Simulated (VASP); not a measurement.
These are PBE GGA, VASP's PBE PAW potentials (set 64) (plane waves; VASP) values and carry that method's errors.

The input files of a VASP run:

INCAR:
```
SYSTEM = LiF
PREC = Normal
ENCUT = 500
EDIFF = 1E-8
NELM = 1
ALGO = Exact
LREAL = .FALSE.
LASPH = .TRUE.
ISMEAR = 0
SIGMA = 0.01
GGA = PE
LWAVE = .TRUE.
LCHARG = .FALSE.
NBANDS = 444
LOPTICS = .TRUE.
```

**KPOINTS**
```
Automatic
0
gamma
  4 4 4
0 0 0
```

**POSCAR**
```
LiF
1
    0.0000000000     2.0415160000     2.0415160000
    2.0415160000     0.0000000000     2.0415160000
    2.0415160000     2.0415160000     0.0000000000
Li F
1 1
Direct
  0.0000000000   0.0000000000   0.0000000000
  0.5000000000   0.5000000000   0.5000000000
```

POTCAR, in this order: Li_sv_GW F_GW_new (PBE.64 set). Program: vasp_std. Read from the step before: WAVECAR.

The resulting files:

### OSZICAR
```
       N       E                     dE             d eps       ncg     rms          rms(c)
DIA:   1    -0.114128056498E+02   -0.11413E+02    0.00000E+00     0   0.000E+00
   1 F= -.11412806E+02 E0= -.11412806E+02  d E =0.000000E+00
 imaginary and real dielectric function
```

**OUTCAR**
```


 plasma frequency squared (from intraband transitions) (eV^2)
  --------------------------------------------------------------------------------------
       0.000       0.000       0.000
       0.000       0.000       0.000
       0.000       0.000       0.000

 plasma frequency squared (from interband transitions, int dw w eps(2)(w)) (eV^2)
  --------------------------------------------------------------------------------------
     805.135       0.000       0.000      -0.000      -0.000       0.000
       0.000       0.000     805.135       0.000       0.000      -0.000
      -0.000      -0.000       0.000       0.000     805.135       0.000
```
(Selected blocks of OUTCAR.)

File OUTCAR:
```
 val. band max:       -1.2389400055   @ k =   0.0000   0.0000   0.0000

 cond. band min:       7.4637332864   @ k =   0.0000   0.0000   0.0000



 k-point     1 :       0.0000    0.0000    0.0000
  band No.  band energies     occupation
      1     -42.2329      2.00000
      2     -21.0969      2.00000
      3      -1.2401      2.00000
      4      -1.2389      2.00000
      5      -1.2389      2.00000
      6       7.4637      0.00000
      7      22.1604      0.00000
      8      22.1608      0.00000
      9      22.1608      0.00000
     10      22.6881      0.00000
     11      22.6881      0.00000
     12      22.6881      0.00000
     13      25.5786      0.00000
     14      29.6641      0.00000
     15      29.6641      0.00000
     16      42.5022      0.00000
     17      42.5028      0.00000
     18      42.5028      0.00000
     19      46.0316      0.00000
     20      62.0824      0.00000
     21      62.0825      0.00000
     22      62.0825      0.00000
     23      64.0343      0.00000
     24      65.6618      0.00000
     25      65.6618      0.00000
     26      66.5283      0.00000
     27      66.5284      0.00000
     28      66.5284      0.00000
     29      66.5807      0.00000
     30      66.5810      0.00000
     31      66.5810      0.00000
     32      81.2713      0.00000
     33      81.2713      0.00000
     34      87.2163      0.00000
     35      87.2163      0.00000
     36      87.2163      0.00000
     37      91.6399      0.00000
     38      91.6399      0.00000
     39      91.6399      0.00000
     40      93.2184      0.00000
     41      93.2192      0.00000
     42      93.2192      0.00000
     43      94.1949      0.00000
     44      94.1949      0.00000
     45      94.1950      0.00000
     46      94.5824      0.00000
     47      95.8196      0.00000
     48      95.8196      0.00000
     49      95.8207      0.00000
     50      96.6229      0.00000
     51      96.6229      0.00000
     52      96.6229      0.00000
...
```

The density is held fixed in this step, so its total energy and stress have no physical meaning.

The compound is LiF in the rock salt structure. This cell is one point of a volume scan, at 1.04 of the reference volume. The k-mesh is coarse (spacing up to 0.67 per Å, 2π included), so the numbers may not be converged in it.
